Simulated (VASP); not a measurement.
These are PBE GGA, VASP's PBE PAW potentials (set 64) (plane waves; VASP) values and carry that method's errors.

Input for VASP

**KPOINTS**
```
Automatic mesh
0
Gamma
7 7 7
0 0 0
```

### POSCAR
```
InP
1
    0.0000000000     2.9193820000     2.8743680000
    3.0009670000     0.0000000000     2.8743680000
    3.0009670000     2.9193820000     0.0000000000
In P
1 1
Direct
  0.0000000000   0.0000000000   0.0000000000
  0.2367560000   0.2632440000   0.2632440000
```

### INCAR
```
SYSTEM  =  InP
PREC  =  Accurate; ENCUT  =  400; LREAL  =  .FALSE.
LASPH  =  .TRUE.
EDIFF  =  1E-6; NELM  =  100; ALGO  =  Normal
LMAXMIX  =  4
ISMEAR  =  0; SIGMA  =  0.05
GGA  =  PE
ISIF  =  2
LWAVE  =  .FALSE.; LCHARG  =  .FALSE.
```

POTCAR, in this order: In_d P (PBE.64 set). Program: vasp_std.

Output of the run:

File OSZICAR:
```
       N       E                     dE             d eps       ncg     rms          rms(c)
DAV:   1     0.104964835753E+03    0.10496E+03   -0.74942E+03  2610   0.129E+03
DAV:   2    -0.147086176416E+01   -0.10644E+03   -0.10345E+03  2780   0.300E+02
DAV:   3    -0.858091448581E+01   -0.71101E+01   -0.70443E+01  3385   0.855E+01
DAV:   4    -0.876442872285E+01   -0.18351E+00   -0.18340E+00  3024   0.154E+01
DAV:   5    -0.877392232209E+01   -0.94936E-02   -0.94933E-02  3841   0.300E+00    0.570E+00
DAV:   6    -0.837349305203E+01    0.40043E+00   -0.76170E-01  3772   0.159E+01    0.349E+00
DAV:   7    -0.834518861111E+01    0.28304E-01   -0.21351E-01  3517   0.405E+00    0.126E+00
DAV:   8    -0.834530799474E+01   -0.11938E-03   -0.18243E-02  3325   0.200E+00    0.388E-01
DAV:   9    -0.834600367473E+01   -0.69568E-03   -0.24066E-03  3286   0.768E-01    0.197E-01
DAV:  10    -0.834604533884E+01   -0.41664E-04   -0.22771E-04  3374   0.132E-01    0.136E-01
DAV:  11    -0.834609542057E+01   -0.50082E-04   -0.40556E-05  2915   0.502E-02    0.469E-02
DAV:  12    -0.834610960671E+01   -0.14186E-04   -0.44804E-05  3082   0.120E-01    0.220E-02
DAV:  13    -0.834610975046E+01   -0.14375E-06   -0.21578E-06  2923   0.154E-02
   1 F= -.83461098E+01 E0= -.83461098E+01  d E =-.145180E-10
```

File OUTCAR:
```
------------------------ aborting loop because EDIFF is reached ----------------------------------------
  FORCE on cell =-STRESS in cart. coord.  units (eV):
  Direction    XX          YY          ZZ          XY          YZ          ZX
  --------------------------------------------------------------------------------------
  Total        0.6872912      1.1507107      1.3125887      0.0000000     -0.6903168      0.0000000
  in kB       21.8638605     36.6059944     41.7556013      0.0000000    -21.9601091      0.0000000
  external PRESSURE =      33.4084854 kB  Pullay stress =       0.0000000 kB
  volume of cell :       50.36
      direct lattice vectors                 reciprocal lattice vectors
     0.000000000  2.919382000  2.874368000    -0.166612962  0.171269125  0.173951283
     3.000967000  0.000000000  2.874368000     0.166612962 -0.171269125  0.173951283
     3.000967000  2.919382000  0.000000000     0.166612962  0.171269125 -0.173951283
  FREE ENERGIE OF THE ION-ELECTRON SYSTEM (eV)
  ---------------------------------------------------
  free  energy   TOTEN  =        -8.3461097505 eV

  energy  without entropy=       -8.3461097504  energy(sigma->0) =       -8.34610975
```
(Selected blocks of OUTCAR.)

### OUTCAR
```
 val. band max:        5.3703282786   @ k =   0.0000   0.0000   0.0000

 cond. band min:       5.8868666278   @ k =   0.0000   0.0000   0.0000


 Fermi energy:         5.5674944620

 k-point     1 :       0.0000    0.0000    0.0000
  band No.  band energies     occupation
      1      -9.0314      2.00000
      2      -9.0266      2.00000
      3      -8.9884      2.00000
      4      -8.8637      2.00000
      5      -8.8598      2.00000
      6      -6.3229      2.00000
      7       5.0783      2.00000
      8       5.0853      2.00000
      9       5.3703      2.00000
     10       5.8869      0.00000
     11       9.1980      0.00000
     12       9.3117      0.00000
     13       9.3677      0.00000

 k-point     2 :       0.1429    0.0000   -0.0000
  band No.  band energies     occupation
      1      -9.0427      2.00000
      2      -9.0172      2.00000
      3      -8.9931      2.00000
      4      -8.8642      2.00000
      5      -8.8584      2.00000
      6      -6.0947      2.00000
      7       3.4435      2.00000
      8       4.8695      2.00000
      9       4.9656      2.00000
     10       6.8907      0.00000
     11       9.3471      0.00000
     12       9.6778      0.00000
     13       9.7424      0.00000

 k-point     3 :       0.0000    0.1429    0.0000
  band No.  band energies     occupation
      1      -9.0543      2.00000
      2      -9.0149      2.00000
      3      -8.9795      2.00000
      4      -8.8645      2.00000
      5      -8.8590      2.00000
      6      -6.0897      2.00000
      7       3.2840      2.00000
      8       4.8105      2.00000
      9       5.1459      2.00000
     10       6.9348      0.00000
     11       9.5065      0.00000
     12       9.5830      0.00000
     13       9.7279      0.00000

 k-point     4 :       0.2857    0.0000    0.0000
  band No.  band energies     occupation
      1      -9.0863      2.00000
      2      -8.9988      2.00000
      3      -8.9855      2.00000
...
```

Unless said otherwise, spin-orbit coupling is left out, though it shifts the bands of the heavy elements here.

The compound is InP in the zinc blende structure. The cell was not relaxed at this level, atoms are displaced from their ideal sites.
